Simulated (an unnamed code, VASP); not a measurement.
# Pb8N (Pb(100)-c(2x2)-N, bridge site): VASP beside the unnamed code, part 2 of 3

Aim: how closely do two programs agree when they are given the same cell, functional and k mesh?  The structure shown is the end of the VASP relaxation below.

VASP 6.6.1 and the unnamed code.

So far: Starting point; VASP: relaxation, PBE.

## 3. The unnamed code: single point, PBE

Level of this step: the unnamed code beside VASP: Kohn-Sham DFT, plane waves, PBE (unnamed code).

The unnamed code runs on its default PAW (the set named soft_2) files.

The same cell, functional, mesh and smearing now go to the unnamed code, which takes its cutoff from its data sets.

File input.yaml:

```yaml
crystal:
  lattice:
    - [4.95, 0.0, 0.0]
    - [0.0, 4.95, 0.0]
    - [0.0, 0.0, 25.77941629]
  atoms:
    - { symbol: Pb, position: [0.00650816, 0.50650816, 0.32383735], spin: 0.6 }
    - { symbol: Pb, position: [0.49349184, 0.99349184, 0.32383735], spin: 0.6 }
    - { symbol: Pb, position: [0.00116458, 0.99883542, 0.42040344], spin: 0.6 }
    - { symbol: Pb, position: [0.49883542, 0.50116458, 0.42040344], spin: 0.6 }
    - { symbol: Pb, position: [0.00715653, 0.50715653, 0.52012588], spin: 0.6 }
    - { symbol: Pb, position: [0.49284347, 0.99284347, 0.52012588], spin: 0.6 }
    - { symbol: Pb, position: [0.99816422, 0.00183578, 0.6279846], spin: 0.6 }
    - { symbol: Pb, position: [0.50183578, 0.49816422, 0.6279846], spin: 0.6 }
    - { symbol: "N", position: [0.25, 0.75, 0.67542236], spin: 0.6 }
hamiltonian:
  xc: pbe
  pseudopotentials: { kind: paw }
magnetization:
  spin_polarized: true
kpoints:
  mp_grid: { grid: [6, 6, 1] }
scf:
  occupations: { method: fermi_dirac, width: 0.1 }
  n_extra_bands: 10
efield:
  axis: 3
  dipole_correction: true
  ramp_width: 0.04
output:
  forces: true
  eigenvalues: true
```

Run with:

```console
> dft run input.yaml --threads 4 --pin off --max-ram 9216MiB --backend cpu --events-out ev --progress --plain --runs-dir out
```

Numbers of over 12 decimals in the logs are rounded to 6 here.

What it wrote:

```text
Warning: the band count 69 (scf.n_extra_bands) hosts the net moment |M| = 5.4000 μB (N_el = 117) but caps the reachable moment at 2·n_bands − N_el = 21.0000 μB, below the 74 bands that the automatic rule leaves for it — a moment growing past the seed, or the majority channel's smearing tail, pins there with fewer empty majority states than that count leaves; raise or omit scf.n_extra_bands unless the cap is intended
scf.n_extra_bands = 10 over 59 filled bands (N_el = 117.0): the run solves 69 bands
Engine: dft, aarch64-unknown-linux-gnu
Pseudopotentials: kind: paw
Pseudopotential: Pb, paw, valence charge 14, recommended cutoff 420 eV (normal), Pb.paw
Pseudopotential: N, paw, valence charge 5, recommended cutoff 420 eV (normal), N.paw
Functional definition: PBE
  parameter kappa = 0.804
  parameter beta = 0.066725
  exchange = pbe_x(kappa = kappa, mu = beta*pi^2/3)
  correlation = pbe_c(beta = beta)
Crystal: 9 atoms, lattice volume = 631.660 Å³
Basis set: ecut = 420 eV, 12387 PW (Γ), exchange–correlation on 72×72×360 points (8 copies of the dense FFT grid, shifted against one another)
Bands: 69, of which v1, the nominal top of the filled ones, is band 59 counted from 1 (58 counted from 0)
Symmetry: 4 space group operations
k-points: 13 of 36
Non-local potential: Pb, projectors of the file, l = 0: 2, l = 1: 2, l = 2: 2, l = 3: 2
Non-local potential: N, projectors of the file, l = 0: 2, l = 1: 2, l = 2: 1
PAW form: soft (Blöchl's): semilocal exchange-correlation on the pseudo side does not see the compensation charge
PAW one-centre angular grid: Pb, 590 points (default); XC on 64 Gauss nodes
PAW one-centre angular grid: N, 110 points (default); XC on 64 Gauss nodes
Initial density: superposition of atomic densities (neutral atoms: chi_scale 0, normalization atom)
Starting moments: Σ|m| = 5.4 μB on 9 of 9 sites
Initial wavefunctions: pseudopotential atomic-orbital guess
Functional: x = pbe(κ = 0.804, μ = 0.219515), c = pbe(β = 0.066725)
SCF iter   1: F=—  HF=-95635.600411 eV  |F-HF|=—  |Δ(HF+E_count)|=         —  Δρ=2.93e-2 (↑2.41e-2 ↓2.93e-2)  dr2=3.45e1  dr2_m=1.35e0  M=0.392 μB ∫|m|=0.441 μB  β_m=0.30  ethr=3.10e-3  p=0.000 e·Å  D=3.50e-8 V/Å  ΔV_dip=-0.00 eV  dr2_dipole=9.47e0  V_vac-E_F(+/−)=5.13/5.13 eV  ⟨swp⟩=8.3  Hψ=8712  notcnv=0
efield: sawtooth ramp at fractional position 0.9796 (placed from the atoms, in the widest stretch of the axis that holds none; the zero of the levels goes with the place), width 0.0400; the density the first Hamiltonian is built on has a dipole p = 0.000 e·Å; the dipole correction subtracts the counter field D = 3.50e-8 V/Å, which shifts the + side's vacuum level by -0.00 eV against the − side's; the planar-averaged density in the ramp window peaks in size at 5.1e-7 e/Å³
preconditioner: auto → LDOS  [metal: Δε(μ)=0.019 eV  Ē_g=14.982 eV  σ=0.100 eV  W_gap=0.05  n_scr=104 (ndim 8)  ℏωp=16.0 eV  f_vac=0.524  D(μ)=3.97/eV (n_scr^D=8)]
spin=Collinear: LDOS preconditioning applied to the charge; magnetization (m = ρ↑ − ρ↓) channel mixes plain (no charge-response kernel on spin).
SCF iter   2: F=—  HF=-95632.385034 eV  |F-HF|=—  |Δ(HF+E_count)|=    3.22e0  Δρ=1.63e-2 (↑1.39e-2 ↓1.63e-2)  dr2=1.03e1  dr2_m=6.57e-1  M=0.297 μB ∫|m|=0.343 μB  β_m=0.30  ethr=3.10e-3  p=-0.098 e·Å  D=-2.79e-2 V/Å  ΔV_dip=0.72 eV  dr2_dipole=3.35e0  V_vac-E_F(+/−)=5.47/4.75 eV  ⟨swp⟩=3.3  Hψ=3023  notcnv=0  defer=6  κ⁻¹=1.0e0(r=1)
SCF iter   3: F=—  HF=-95631.989794 eV  |F-HF|=—  |Δ(HF+E_count)|=   3.95e-1  Δρ=1.40e-2 (↑1.40e-2 ↓1.38e-2)  dr2=1.16e1  dr2_m=3.02e-1  M=0.477 μB ∫|m|=0.503 μB  β_m=0.30  ethr=3.10e-3  p=-0.254 e·Å  D=-7.28e-2 V/Å  ΔV_dip=1.88 eV  dr2_dipole=3.33e0  V_vac-E_F(+/−)=5.81/3.93 eV  ⟨swp⟩=3.4  Hψ=3164  notcnv=0  defer=8  κ⁻¹=5.9e-3(r=2)
SCF iter   4: F=—  HF=-95631.594655 eV  |F-HF|=—  |Δ(HF+E_count)|=   3.95e-1  Δρ=5.96e-3 (↑5.55e-3 ↓5.96e-3)  dr2=3.87e-1  dr2_m=1.61e-1  M=0.292 μB ∫|m|=0.333 μB  β_m=0.30  ethr=3.10e-3  p=-0.181 e·Å  D=-5.19e-2 V/Å  ΔV_dip=1.34 eV  dr2_dipole=1.63e-1  V_vac-E_F(+/−)=5.61/4.27 eV  ⟨swp⟩=2.2  Hψ=2349  notcnv=0  defer=5  κ⁻¹=3.7e-4(r=3)
SCF iter   5: F=—  HF=-95631.652541 eV  |F-HF|=—  |Δ(HF+E_count)|=   5.79e-2  Δρ=5.33e-3 (↑4.35e-3 ↓5.33e-3)  dr2=8.85e-1  dr2_m=8.34e-2  M=0.228 μB ∫|m|=0.271 μB  β_m=0.30  ethr=3.31e-4  p=-0.199 e·Å  D=-5.70e-2 V/Å  ΔV_dip=1.47 eV  dr2_dipole=3.21e-1  V_vac-E_F(+/−)=5.53/4.06 eV  ⟨swp⟩=2.1  Hψ=2704  notcnv=0  defer=6  κ⁻¹=7.4e-5(r=4)
SCF iter   6: F=—  HF=-95631.615147 eV  |F-HF|=—  |Δ(HF+E_count)|=   3.74e-2  Δρ=2.76e-3 (↑2.76e-3 ↓2.68e-3)  dr2=9.58e-3  dr2_m=4.14e-2  M=0.217 μB ∫|m|=0.259 μB  β_m=0.30  ethr=3.31e-4  p=-0.229 e·Å  D=-6.55e-2 V/Å  ΔV_dip=1.69 eV  dr2_dipole=2.85e-4  V_vac-E_F(+/−)=5.59/3.90 eV  ⟨swp⟩=2.0  Hψ=2123  notcnv=0  defer=6  κ⁻¹=1.9e-5(r=5)
SCF iter   7: F=—  HF=-95631.623072 eV  |F-HF|=—  |Δ(HF+E_count)|=   7.93e-3  Δρ=1.95e-3 (↑1.93e-3 ↓1.95e-3)  dr2=4.76e-4  dr2_m=2.17e-2  M=0.185 μB ∫|m|=0.230 μB  β_m=0.30  ethr=8.18e-6  p=-0.236 e·Å  D=-6.77e-2 V/Å  ΔV_dip=1.75 eV  dr2_dipole=1.00e-6  V_vac-E_F(+/−)=5.59/3.85 eV  ⟨swp⟩=2.0  Hψ=2465  notcnv=0  defer=6  κ⁻¹=2.4e-6(r=6)
[...]
SCF iter  11: F=—  HF=-95631.633422 eV  |F-HF|=—  |Δ(HF+E_count)|=   8.28e-4  Δρ=1.66e-4 (↑1.50e-4 ↓1.66e-4)  dr2=3.80e-5  dr2_m=1.41e-4  M=0.042 μB ∫|m|=0.064 μB  β_m=0.90  ethr=5.80e-9  p=-0.240 e·Å  D=-6.87e-2 V/Å  ΔV_dip=1.77 eV  dr2_dipole=3.32e-6  V_vac-E_F(+/−)=5.59/3.82 eV  ⟨swp⟩=4.3  Hψ=5442  notcnv=0  defer=6
SCF iter  12: F=—  HF=-95631.633710 eV  |F-HF|=—  |Δ(HF+E_count)|=   2.87e-4  Δρ=8.65e-5 (↑8.65e-5 ↓8.15e-5)  dr2=5.44e-5  dr2_m=3.46e-5  M=0.021 μB ∫|m|=0.031 μB  β_m=0.94  ethr=5.80e-9  p=-0.240 e·Å  D=-6.88e-2 V/Å  ΔV_dip=1.77 eV  dr2_dipole=1.08e-6  V_vac-E_F(+/−)=5.60/3.82 eV  ⟨swp⟩=4.1  Hψ=5416  notcnv=0  defer=6
SCF iter  13: F=—  HF=-95631.633790 eV  |F-HF|=—  |Δ(HF+E_count)|=   8.01e-5  Δρ=3.33e-5 (↑3.33e-5 ↓3.31e-5)  dr2=1.01e-5  dr2_m=5.19e-6  M=0.006 μB ∫|m|=0.010 μB  β_m=0.97  ethr=5.80e-9  p=-0.240 e·Å  D=-6.88e-2 V/Å  ΔV_dip=1.77 eV  dr2_dipole=4.63e-8  V_vac-E_F(+/−)=5.59/3.82 eV  ⟨swp⟩=4.0  Hψ=4539  notcnv=0  defer=6
SCF iter  14: F=—  HF=-95631.633800 eV  |F-HF|=—  |Δ(HF+E_count)|=   1.03e-5  Δρ=1.46e-5 (↑1.46e-5 ↓1.18e-5)  dr2=8.57e-7  dr2_m=8.92e-7  M=0.002 μB ∫|m|=0.003 μB  β_m=0.99  ethr=5.80e-9  p=-0.240 e·Å  D=-6.88e-2 V/Å  ΔV_dip=1.77 eV  dr2_dipole=3.15e-9  V_vac-E_F(+/−)=5.59/3.82 eV  ⟨swp⟩=3.0  Hψ=3515  notcnv=0  defer=6
SCF iter  15: F=—  HF=-95631.633803 eV  |F-HF|=—  |Δ(HF+E_count)|=   2.56e-6  Δρ=5.82e-6 (↑4.57e-6 ↓5.82e-6)  dr2=4.32e-7  dr2_m=1.05e-7  M=0.001 μB ∫|m|=0.001 μB  β_m=0.93  ethr=7.32e-10  p=-0.240 e·Å  D=-6.87e-2 V/Å  ΔV_dip=1.77 eV  dr2_dipole=7.64e-9  V_vac-E_F(+/−)=5.59/3.82 eV  ⟨swp⟩=3.1  Hψ=3636  notcnv=0  defer=6
SCF iter  16: F=—  HF=-95631.633803 eV  |F-HF|=—  |Δ(HF+E_count)|=   2.16e-7  Δρ=1.74e-6 (↑1.26e-6 ↓1.74e-6)  dr2=4.58e-8  dr2_m=6.55e-9  M=0.000 μB ∫|m|=0.000 μB  β_m=0.83  ethr=8.55e-11  p=-0.240 e·Å  D=-6.87e-2 V/Å  ΔV_dip=1.77 eV  dr2_dipole=9.20e-11  V_vac-E_F(+/−)=5.59/3.82 eV  ⟨swp⟩=7.5  Hψ=9488  notcnv=0
SCF iter  17: F=—  HF=-95631.633803 eV  |F-HF|=—  |Δ(HF+E_count)|=   2.65e-8  Δρ=4.75e-7 (↑4.75e-7 ↓4.08e-7)  dr2=1.83e-9  dr2_m=9.38e-10  M=0.000 μB ∫|m|=0.000 μB  β_m=0.91  ethr=3.92e-11  p=-0.240 e·Å  D=-6.87e-2 V/Å  ΔV_dip=1.77 eV  dr2_dipole=4.74e-10  V_vac-E_F(+/−)=5.59/3.82 eV  ⟨swp⟩=4.2  Hψ=5472  notcnv=0
SCF iter  18: F=-95631.633803 eV  HF=-95631.633803 eV  |F-HF|=1.16e-10  |Δ(HF+E_count)|=   3.25e-9  Δρ=1.47e-7 (↑1.47e-7 ↓1.27e-7)  dr2=4.35e-10  dr2_m=5.23e-11  M=0.000 μB ∫|m|=0.000 μB  ethr=1.57e-12  p=-0.240 e·Å  D=-6.87e-2 V/Å  ΔV_dip=1.77 eV  dr2_dipole=1.23e-11  V_vac-E_F(+/−)=5.59/3.82 eV  ⟨swp⟩=3.2  Hψ=3856  notcnv=0
SCF 1 converged in 18 iterations: F = -95631.633803 eV  dr2 = 4.35e-10
  greatest PAW one-centre occupation: 0.979 electrons in one spin orbital (limit 2), on the Pb atom at site 7 (counted from 0), in its partial waves of l = 2
WARN: the starting moments were not kept: the SCF closed with an absolute magnetisation of 1.8e-5 μB, where they sum to 5.4 μB in size (9 sites). That is at most 0.1 of that sum. Measured as dr2_m measures the in/out step, that magnetisation stands 3.2e-11 eV from none, at or under the dr2_threshold of 1.0e-7 eV: it is no larger than a step whose dr2_m would equal this threshold. The system may hold no moment; this S [...]
SCF converged after 18 iterations
Magnetization: 0.0000 μB (58.5000 up, 58.5000 down)
Absolute magnetization: 0.0000 μB (∫|ρ↑−ρ↓|, with the PAW one-centre terms)
Spin contamination: 0.0000 ħ² per cell (⟨S²⟩ above its minimum at these occupations)
Per-site moments (μB) at R_I (Å): [(9.961792903288147e-7, 1.406237), (9.96179290343815e-7, 1.406237), (-6.74810875909989e-7, 1.437074), (-6.74810876018614e-7, 1.437074), (5.867530806222864e-7, 1.402493), (5.867530806041068e-7, 1.402493), (4.7839114761054516e-8, 0.885049), (4.7839114806675876e-8, 0.885049), (-2.631529411118478e-6, 0.885049)]
Free energy (F): -95631.633803 eV
Harris-Foulkes:  -95631.633803 eV  (|F-HF|=1.16e-10)
Internal energy: -95631.475474 eV  (E = F + TS)
E sigma→0 (E₀):  -95631.554638 eV
Entropy (-TS):   -0.158329 eV (-17.592 meV/atom)
Fermi energy:    1.425597 eV
Dipole field:    D = -0.068737 V/Å  (p = -0.239945 e·Å, saw-weighted, corrected)
Work function:   Φ+ = 5.5941 eV   Φ− = 3.8221 eV
Levels:          The Fermi level and band energies are counted from a zero that moves with the ramp; work functions are not
--- Per-component energies (eV) ---
  E_band       = -1370.496555
  E_kinetic    = 2429.955904
  E_local      = -83650.255886  (includes V_loc(G=0)·N_el)
  E_nonlocal   = 2843.879026
  E_hartree    = 40417.419828
  E_xc         = -1819.873626
  E_vxc        = -1127.463805  (∫ρ·V_xc dr)
  E_paw        = -83371.996524  (= ΣΔE_a)
  E_vpaw       = -2697.758443  (= ΣTr[D̂ρ^β])
  E_aug_tail   = 0.000470  (compensation charges beyond the density's cutoff)
  E_efield     = 0.008247  (sawtooth field / dipole correction)
  E_vefield    = -3.693619  (∫n·V_field dr)
  E_ewald      = 27519.387088
  E_smearing   = -0.158329  (= −TS)
  E_closure    = 0.000000  (closes the sum)
  Σ components = -95631.633803   (vs F -95631.633803, Δ=0.00e0)
--- Forces (eV/Å), atoms counted from 1 ---
  atom   1  Pb    -0.00941248    -0.00941248     0.00541706
  atom   2  Pb     0.00941248     0.00941248     0.00541706
  atom   3  Pb     0.00653315    -0.00653315    -0.02171807
  atom   4  Pb    -0.00653315     0.00653315    -0.02171807
  atom   5  Pb    -0.00766029    -0.00766029    -0.01004768
  atom   6  Pb     0.00766029     0.00766029    -0.01004768
  atom   7  Pb     0.19439815    -0.19439815     0.19559806
  atom   8  Pb    -0.19439815     0.19439815     0.19559806
  atom   9  N     -0.00000000    -0.00000000    -0.33849393
  max |Σ_I F_I| component: 4.81e-6 eV/Å
--- Band table (eV; the first three rows and the last of 26) ---
  k-point 0 ↑: bands = [... 55 lower, 0.4207, 0.5441, 1.1041, 1.2252, 2.1620, 2.4130, 2.4450, 2.4919, ... 6 higher]
  k-point 1 ↑: bands = [... 55 lower, 0.4688, 0.6221, 1.1358, 1.2437, 1.6955, 2.4910, 2.9480, 3.0784, ... 6 higher]
  k-point 2 ↑: bands = [... 55 lower, 0.5028, 0.9348, 1.0890, 1.4595, 1.8814, 2.0073, 2.1199, 2.5122, ... 6 higher]
  k-point 12 ↓: bands = [... 55 lower, -0.7701, -0.4570, 0.5919, 1.4862, 1.8068, 2.7356, 2.8691, 3.5168, ... 6 higher]
```

Run time: 52 s. Hardware: 4 threads of Arm Neoverse V1, shared host; peak memory 1.7 GiB; 3.5 min of CPU time.

In the SCF lines HF is the Harris–Foulkes energy and dr2 the Hartree energy of the density residual, in eV; the loop may stop once dr2 is under the threshold and the program's other checks hold. Hψ counts applications of the Hamiltonian.

## 4. Side by side

Known differences besides the PAW data sets themselves: the data sets hold 117 valence electrons in the unnamed code (default PAW (the set named soft_2) files) and 37 in VASP; the cutoff is 420 eV in the unnamed code and 400 eV in VASP (PREC = Normal); VASP leaves aspherical gradient terms in its spheres out (LASPH is not set), the unnamed code keeps them. Total energies have different zeros and are not compared.

At this near-relaxed geometry the largest component of a force difference is 361 meV/Å.

## 5. VASP: band structure, PBE

The same path points are solved in both programs, so levels can be compared one by one.

File INCAR:

```
SYSTEM = Pb8N
PREC = Normal
ENCUT = 400
EDIFF = 1E-06
NELM = 120
ISMEAR = -1
SIGMA = 0.1
LREAL = .FALSE.
ALGO = Fast
GGA = PE
NBANDS = 49
ISPIN = 2
MAGMOM = 0.6 0.6 0.6 0.6 0.6 0.6 0.6 0.6 0.6
LORBIT = 11
LWAVE = .TRUE.
LCHARG = .TRUE.
IDIPOL = 3
LDIPOL = .TRUE.
DIPOL = 0.5 0.5 0.496
LVHAR = .TRUE.
LVACPOTAV = .TRUE.
LELF = .TRUE.
NEDOS = 1500
```

File POSCAR:

```
Pb8N
1.0
    4.9500000000      0.0000000000      0.0000000000
    0.0000000000      4.9500000000      0.0000000000
    0.0000000000      0.0000000000     25.7794162949
Pb N
8 1
Direct
    0.0065081618      0.5065081618      0.3238373530
    0.4934918382      0.9934918382      0.3238373530
    0.0011645819      0.9988354181      0.4204034368
    0.4988354181      0.5011645819      0.4204034368
    0.0071565349      0.5071565349      0.5201258772
    0.4928434651      0.9928434651      0.5201258772
    0.9981642175      0.0018357825      0.6279846001
    0.5018357825      0.4981642175      0.6279846001
    0.2500000000      0.7500000000      0.6754223568
```

File KPOINTS:

```
Automatic mesh
0
Gamma
6 6 1
0 0 0
```

File KPOINTS_OPT:

```
Line mode
14
Line-mode
Reciprocal
  0.50000000   0.50000000   0.00000000 M
  0.00000000   0.00000000   0.00000000 GAMMA

  0.00000000   0.00000000   0.00000000 GAMMA
  0.00000000   0.50000000   0.00000000 X

  0.00000000   0.50000000   0.00000000 X
  0.50000000   0.50000000   0.00000000 M
```

The projector-augmented-wave data sets are Pb and N (PBE family, release 64).

Run with:

```console
> mpirun -np 4 vasp_std
```

What it wrote:

```text
[banner, memory and clock lines left out]
running    4 mpi-ranks, on    1 nodes
[...]
LDA part: xc-table for (Slater+PW92), standard interpolation
|                                                                             |
|           W    W    AA    RRRRR   N    N  II  N    N   GGGG   !!!           |
|           W    W   A  A   R    R  NN   N  II  NN   N  G    G  !!!           |
|           W    W  A    A  R    R  N N  N  II  N N  N  G       !!!           |
|           W WW W  AAAAAA  RRRRR   N  N N  II  N  N N  G  GGG   !            |
|           WW  WW  A    A  R   R   N   NN  II  N   NN  G    G                |
|           W    W  A    A  R    R  N    N  II  N    N   GGGG   !!!           |
|                                                                             |
|     The number of bands has been changed from the values supplied in        |
|     The orbitals not found in the WAVECAR file will be initialized with     |
|     random numbers, which is usually adequate. For correlated               |
[...]
1 F= -.33182837E+02 E0= -.33103498E+02  d E =-.158678E+00  mag=    -0.0000
 Start KPOINTS_OPT (optional k-point list driver)
k-point batch [1-13\42]
       N       E                     dE             ncg
DAV:   1    -0.363012430967E+03   -0.66617E+04     2704
DAV:   2    -0.257398210858E+04   -0.22110E+04     3616
DAV:   3    -0.288572037648E+04   -0.31174E+03     3520
DAV:   4    -0.290093012683E+04   -0.15210E+02     3640
DAV:   5    -0.290123598749E+04   -0.30586E+00     3660
DAV:   6    -0.290124478327E+04   -0.87958E-02     3668
DAV:   7    -0.290124513999E+04   -0.35672E-03     3752
DAV:   8    -0.290124515295E+04   -0.12965E-04     3420
DAV:   9    -0.290124515357E+04   -0.61124E-06     2672
[...]
k-point batch [40-42\42]
       N       E                     dE             ncg
DAV:   1     0.718796403767E+04   -0.28164E+04      624
DAV:   2     0.669319652217E+04   -0.49477E+03      832
DAV:   3     0.662970544864E+04   -0.63491E+02      824
DAV:   4     0.662636813559E+04   -0.33373E+01      864
DAV:   5     0.662630674501E+04   -0.61391E-01      832
DAV:   6     0.662630453594E+04   -0.22091E-02      872
DAV:   7     0.662630444420E+04   -0.91741E-04      856
DAV:   8     0.662630444139E+04   -0.28122E-05      760
DAV:   9     0.662630444122E+04   -0.16993E-06      592
 writing wavefunctions
```

[end of part 2 of 3]

[Lines on the potential files, build, host, timing and source positions are cut from VASP's logs without a mark.]

[Logs are printed without paths, hosts, clocks, repeated set-up lines and the standing remarks that a program may print on its own settings, such as how far it seeks lower states.]

[Hosts, paths, dates, database ids (printed as entryN), source tags and the programs' standing remarks are cut or masked in the printed files.]
